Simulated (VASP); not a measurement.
# RuRh (an interface model) in VASP: relaxation of the atoms with PBEsol

Aim: the relaxation of the atoms of RuRh (an interface model) with PBEsol.

Program: VASP 6.6.1. These are calculated values, not measurements. Logs are shortened: lines on timing, memory, paths and dates and some standing lists are left out, and cuts for length are marked.

## (1) The crystal as given

The cell holds a interface, 8 atoms: a = 2.690 Å, b = 2.690 Å, c = 27.670 Å, α = 90.00°, β = 90.00°, γ = 120.00°.

The cell was built by a generator and needn't be a form met in nature.

## (2) Relaxation of the atoms, PBEsol

INCAR reads:

```
SYSTEM = RuRh
  PREC = Accurate
  ENCUT = 520
  EDIFF = 1E-6
  ISMEAR = 1
  SIGMA = 0.1
  LREAL = .FALSE.
  LASPH = .TRUE.
  NELM = 120
  ALGO = Normal
  ISIF = 2
  LWAVE = .FALSE.
  LCHARG = .FALSE.
  LDIPOL = .TRUE.
  IDIPOL = 3
  DIPOL = 0.5 0.5 0.499
  GGA = PS
  IBRION = 2
  NSW = 90
  EDIFFG = -0.02
  KPAR = 2
```

KPOINTS reads:

```
regular mesh
0
G
  14 14 1
  0 0 0
```

POSCAR reads:

```
RuRh
1.0
    2.6898417900      0.0000000000      0.0000000000
   -1.3449209000      2.3294712900      0.0000000000
    0.0000000000      0.0000000000     27.6699343500
Ru Rh
4 4
Selective dynamics
Direct
    0.3333330000      0.6666670000      0.2168418600  F F F
    0.6666670000      0.3333330000      0.2936355000  T T T
    0.3333330000      0.6666670000      0.3704291400  T T T
    0.6666670000      0.3333330000      0.4472227800  T T T
    0.6666670000      0.3333330000      0.5484156500  T T T
    0.3333340000      0.6666660000      0.6266619400  T T T
    0.0000000000      1.0000000000      0.7049118500  T T T
    0.6666670000      0.3333330000      0.7831581400  T T T
```

Potentials or basis: VASP PAW PBE potentials, release 64 (Ru_pv, Rh_pv).

Launch:

```sh
$ cat potpaw_PBE.64/Ru_pv/POTCAR potpaw_PBE.64/Rh_pv/POTCAR > POTCAR
$ mpirun -np 2 vasp_std > vasp.out
```

OUTCAR:

```text
SYSTEM = RuRh
   PREC = Accurate
   ENCUT = 520
   EDIFF = 1E-6
   ISMEAR = 1
   LREAL = .FALSE.
   LASPH = .TRUE.
   NELM = 120
   ISIF = 2
   GGA = PS
   IBRION = 2
   NSW = 90
   EDIFFG = -0.02

 ion  position               nearest neighbor table
   1  0.333  0.667  0.217-   2 2.63   2 2.63   2 2.63
   2  0.667  0.333  0.294-   1 2.63   3 2.63   1 2.63   3 2.63   1 2.63   3 2.63
   3  0.333  0.667  0.370-   2 2.63   4 2.63   2 2.63   4 2.63   2 2.63   4 2.63
   4  0.667  0.333  0.447-   3 2.63   3 2.63   3 2.63   5 2.80
   5  0.667  0.333  0.548-   6 2.66   6 2.66   6 2.66   4 2.80
   6  0.333  0.667  0.627-   5 2.66   5 2.66   5 2.66   7 2.66   7 2.66   7 2.66
   7  0.000  0.000  0.705-   8 2.66   8 2.66   8 2.66   6 2.66   6 2.66   6 2.66
   8  0.667  0.333  0.783-   7 2.66   7 2.66   7 2.66

  LATTYP: Found a hexagonal cell.
 ALAT       =     2.6898417900
 C/A-ratio  =    10.2868259586

  Lattice vectors:

 A1 = (   2.6898417900,   0.0000000000,   0.0000000000)
 A2 = (  -1.3449209000,   2.3294712900,   0.0000000000)
 A3 = (   0.0000000000,   0.0000000000,  27.6699343500)

Analysis of symmetry for initial positions (statically):
=====================================================================
 Subroutine PRICEL returns:
 Original cell was already a primitive cell.

 Routine SETGRP: Setting up the symmetry group for a
 hexagonal supercell.

 Subroutine GETGRP returns: Found  6 space group operations
 (whereof  6 operations were pure point group operations)
 out of a pool of 24 trial point group operations.

The static configuration has the point symmetry C_3v.

Analysis of symmetry for dynamics (positions and initial velocities):
=====================================================================
 Subroutine PRICEL returns:
 Original cell was already a primitive cell.

 Routine SETGRP: Setting up the symmetry group for a
 hexagonal supercell.

 Subroutine GETGRP returns: Found  6 space group operations
 (whereof  6 operations were pure point group operations)
 out of a pool of 24 trial point group operations.

The dynamic configuration has the point symmetry C_3v.

Analysis of constrained symmetry for selective dynamics:
=====================================================================
 Subroutine PRICEL returns:
 Original cell was already a primitive cell.

 Routine SETGRP: Setting up the symmetry group for a
 hexagonal supercell.

 Subroutine GETGRP returns: Found  6 space group operations
 (whereof  6 operations were pure point group operations)
 out of a pool of 24 trial point group operations.

The constrained configuration has the point symmetry C_3v.

 Subroutine INISYM returns: Found  6 space group operations
 (whereof  6 operations are pure point group operations),
 and found     1 'primitive' translations

----------------------------------------------------------------------------------------

                                     Primitive cell

  volume of cell :     173.3773

  direct lattice vectors                    reciprocal lattice vectors
     2.689841790  0.000000000  0.000000000     0.371769077  0.214640981  0.000000000
    -1.344920900  2.329471290  0.000000000     0.000000000  0.429281960  0.000000000
     0.000000000  0.000000000 27.669934350     0.000000000  0.000000000  0.036140310

  length of vectors
     2.689841790  2.689841765 27.669934350     0.429281955  0.429281960  0.036140310

  position of ions in fractional coordinates (direct lattice)
     0.333333000  0.666667000  0.216841860
     0.666667000  0.333333000  0.293635500
     0.333333000  0.666667000  0.370429140
     0.666667000  0.333333000  0.447222780
     0.666667000  0.333333000  0.548415650
     0.333334000  0.666666000  0.626661940
     0.000000000  0.000000000  0.704911850
     0.666667000  0.333333000  0.783158140
[... 69 lines left out ...]
   ions per type =               4   4
   NGX,Y,Z   is equivalent  to a cutoff of  12.36, 12.36, 12.62 a.u.
   NGXF,Y,Z  is equivalent  to a cutoff of  24.72, 24.72, 25.23 a.u.
 SYSTEM =  RuRh
   PREC   = accura    normal or accurate (medium, high low for compatibility)
   ISTART =      0    job   : 0-new  1-cont  2-samecut
   ICHARG =      2    charge: 1-file 2-atom 10-const
   ISPIN  =      1    spin polarized calculation?
   LNONCOLLINEAR =      F non collinear calculations
   LSORBIT =      F    spin-orbit coupling
   LASPH  =      T    aspherical Exc in radial PAW
   ENCUT  =  520.0 eV  38.22 Ry    6.18 a.u.   5.00  5.00 51.45*2*pi/ulx,y,z
   NELM   =    120;   NELMIN=  2; NELMDL= -5     # of ELM steps
   EDIFF  = 0.1E-05   stopping-criterion for ELM
   LREAL  =      F    real-space projection
   EDIFFG = -.2E-01   stopping-criterion for IOM
   NSW    =     90    number of steps for IOM
   IBRION =      2    ionic relax: 0-MD 1-quasi-New 2-CG
   NFREE  =      1    steps in history (QN), initial steepest desc. (CG)
   ISIF   =      2    stress and relaxation
   ISYM   =      2    0-nonsym 1-usesym 2-fastsym
   POTIM  = 0.5000    time-step for ionic-motion
   TEBEG  =    0.0;   TEEND  =   0.0 temperature during run
   PSTRESS=    0.0 pullay stress
   NELECT =     116.0000    total number of electrons
   NUPDOWN=      -1.0000    fix difference up-down
   EMIN   =  10.00;   EMAX   =-10.00  energy-range for DOS
   EFERMI =   0.00;   METHOD = LEGACY
   ISMEAR =     1;   SIGMA  =   0.10  broadening in eV -4-tet -1-fermi 0-gaus
   EFERMI_NEDOS =   21; number of points for ismear=-14 and -15
   IALGO  =     38    algorithm
   IMIX   =      4    mixing-type and parameters
     AMIX     =   0.40;   BMIX     =  1.00
     AMIX_MAG =   1.60;   BMIX_MAG =  1.00
  volume/ion in A,a.u.               =      21.67       146.25
  Fermi-wavevector in a.u.,A,eV,Ry     =   1.431847  2.705799 27.894489  2.050187
  Thomas-Fermi vector in A             =   2.551539
   LORBIT       =      0    0 simple, 1 ext, 2 COOP (PROOUT), +10 PAW based schemes
   GGA     = PS    functional components
   LHFCALC =     F    Hartree Fock is set to
   AEXX    =    0.0000 exact exchange contribution
   IVDW    =     0    specifies the selected vdW correction
   LEPSILON=     F    determine dielectric tensor
   LRPA    =     F    only Hartree local field effects (RPA)
 conjugate gradient relaxation of ions
 non-spin polarized calculation
 Methfessel and Paxton  Order N= 1 SIGMA  =   0.10
  energy-cutoff  :      520.00
  volume of cell :      173.38
 maximum number of plane-waves:      4731
 NGX is ok and might be reduce to    20
   NGX =  9   NGY =  9   NGZ =103

--------------------------------------- Ionic step        1  -------------------------------------------

 number of electron     116.0000001 magnetization

 Free energy of the ion-electron system (eV)
  ---------------------------------------------------
  ext. energy  EPLUGINS =         0.00000000
  ---------------------------------------------------
  free energy    TOTEN  =       -70.18776439 eV

  energy without entropy =      -70.19046269  energy(sigma->0) =      -70.18866382

------------------------ aborting loop because EDIFF is reached ----------------------------------------

  FORCE on cell =-STRESS in cart. coord.  units (eV):
  Direction    XX          YY          ZZ          XY          YZ          ZX
  --------------------------------------------------------------------------------------
  -------------------------------------------------------------------------------------
  Total       -6.8112025     -6.8112024     -8.3437538      0.0000000      0.0000000      0.0000000
  in kB      -62.9422335    -62.9422317    -77.1045199      0.0000001      0.0000000      0.0000000
  external PRESSURE =     -67.6629951 kB  Pullay stress =       0.0000000 kB
[... 107 lines left out ...]
  FREE ENERGIE OF THE ION-ELECTRON SYSTEM (eV)
  ---------------------------------------------------
  free  energy   TOTEN  =       -70.2932416335 eV

  energy  without entropy=      -70.2933203802  energy(sigma->0) =      -70.29326788

 dipolmoment           0.000000      0.000000     -0.009372 electrons x Angstroem

[... ionic steps 4 to 30 ...]

--------------------------------------- Ionic step       31  -------------------------------------------

 number of electron     116.0000025 magnetization

------------------------ aborting loop because EDIFF is reached ----------------------------------------

 vacuum level on the upper side and lower side of the slab       (xc-potential included)         0.038        -0.216

  FORCE on cell =-STRESS in cart. coord.  units (eV):
  Direction    XX          YY          ZZ          XY          YZ          ZX
  --------------------------------------------------------------------------------------
  -------------------------------------------------------------------------------------
  Total       -5.0006614     -5.0006613     -0.2189511      0.0000000     -0.0000000      0.0000000
  in kB      -46.2110465    -46.2110453     -2.0233246      0.0000001     -0.0000000      0.0000000
  external PRESSURE =     -31.4818055 kB  Pullay stress =       0.0000000 kB
[... 71 lines left out ...]
--------------------------------------- Ionic step       33  -------------------------------------------

 number of electron     116.0000023 magnetization

 dipolmoment           0.000000      0.000000      0.003521 electrons x Angstroem

 Free energy of the ion-electron system (eV)
  ---------------------------------------------------
  ext. energy  EPLUGINS =         0.00000000
  ---------------------------------------------------
  free energy    TOTEN  =       -70.52587493 eV

  energy without entropy =      -70.53018901  energy(sigma->0) =      -70.52731296

 E-fermi :   5.7973     XC(G=0):  -9.6435

 val. band max:        5.7702752601   @ k =   0.0714   0.0714   0.0000
 cond. band min:       5.7996325770   @ k =   0.3571   0.2143   0.0000
 fundamental gap:      0.0293573169
 Fermi energy:         5.7973353915

 k-point     1 :       0.0000    0.0000    0.0000
  band No.  band energies     occupation
      1     -41.2412      2.00000
      2     -40.9305      2.00000
      3     -40.6622      2.00000
      4     -40.6622      2.00000
      5     -40.6048      2.00000
      6     -40.5517      2.00000
[... 1717 lines left out ...]
     68      12.8643      0.00000
     69      13.1752      0.00000

------------------------ aborting loop because EDIFF is reached ----------------------------------------

 vacuum level on the upper side and lower side of the slab       (xc-potential included)        -0.085        -0.253

  FORCE on cell =-STRESS in cart. coord.  units (eV):
  Direction    XX          YY          ZZ          XY          YZ          ZX
  --------------------------------------------------------------------------------------
  -------------------------------------------------------------------------------------
  Total       -4.9709236     -4.9709234     -0.1683162      0.0000000      0.0000000      0.0000000
  in kB      -45.9362397    -45.9362384     -1.5554074      0.0000001      0.0000000      0.0000000
  external PRESSURE =     -31.1426285 kB  Pullay stress =       0.0000000 kB
[... 23 lines left out ...]
  FREE ENERGIE OF THE ION-ELECTRON SYSTEM (eV)
  ---------------------------------------------------
  free  energy   TOTEN  =       -70.5258749330 eV

  energy  without entropy=      -70.5301890150  energy(sigma->0) =      -70.52731296

 reached required accuracy - stopping structural energy minimisation

 vacuum level on the upper side and lower side of the slab        10.957        10.793
```

Wall time 1.8 h (2 MPI ranks of Intel Xeon Platinum 8488C (Sapphire Rapids), shared host); peak memory 0.42 GiB.

Results:

* Free energy: -70.5259 eV
* Energy gained by relaxing: 42.3 meV/atom
* Ionic steps: 33
* Band gap on the k mesh: none (metal or under the smearing width)

Step by step:
| step | energy change (eV) | largest force (eV/Å) | pressure (GPa) |
| --- | --- | --- | --- |
| 1 | 0.0000 | 1.0141 | -6.77 |
| 2 | -0.0762 | 0.7239 | -7.14 |
| 3 | -0.1055 | 0.6852 | -7.24 |
| 4 | -0.1515 | 0.5236 | -7.69 |
| 5 | -0.1586 | 0.6078 | -7.87 |
| 6 | -0.1806 | 0.7873 | -7.82 |
| 7 | -0.1902 | 0.9790 | -7.68 |
| 8 | -0.2090 | 0.9427 | -7.30 |
| 9 | -0.2346 | 0.8271 | -6.10 |
| 10 | -0.2459 | 0.7944 | -5.97 |
| 11 | -0.2722 | 0.6953 | -5.49 |
| 12 | -0.2853 | 0.5683 | -4.44 |
| 13 | -0.2874 | 0.5460 | -4.73 |
| 14 | -0.2964 | 0.5552 | -4.61 |
| 15 | -0.3110 | 0.5820 | -4.21 |
| 16 | -0.3233 | 0.4589 | -4.02 |
| 17 | -0.3284 | 0.2991 | -3.75 |
| 18 | -0.3349 | 0.1375 | -3.66 |
| 19 | -0.3353 | 0.1110 | -3.66 |
| 20 | -0.3361 | 0.0862 | -3.60 |
| 21 | -0.3362 | 0.0751 | -3.61 |
| 22 | -0.3365 | 0.0717 | -3.57 |
| 23 | -0.3367 | 0.0673 | -3.50 |
| 24 | -0.3369 | 0.0651 | -3.45 |
| 25 | -0.3371 | 0.0607 | -3.38 |
| 26 | -0.3373 | 0.0731 | -3.38 |
| 27 | -0.3374 | 0.0936 | -3.35 |
| 28 | -0.3376 | 0.0862 | -3.31 |
| 29 | -0.3376 | 0.0822 | -3.30 |
| 30 | -0.3378 | 0.0630 | -3.25 |
| 31 | -0.3381 | 0.0407 | -3.15 |
| 32 | -0.3380 | 0.0361 | -3.11 |
| 33 | -0.3381 | 0.0080 | -3.11 |

Final structure:
```
CELL_PARAMETERS angstrom
2.68984 0.00000 0.00000
-1.34492 2.32947 0.00000
0.00000 0.00000 27.66993
ATOMIC_POSITIONS crystal
Ru 0.33333 0.66667 0.21684
Ru 0.66667 0.33333 0.29141
Ru 0.33333 0.66667 0.36781
Ru 0.66667 0.33333 0.44354
Rh 0.66667 0.33333 0.53187
Rh 0.33333 0.66667 0.61050
Rh 0.00000 0.00000 0.68893
Rh 0.66667 0.33333 0.76562
```

Caveat: the PAW data sets were made with another functional, which shifts forces and pressure a little.
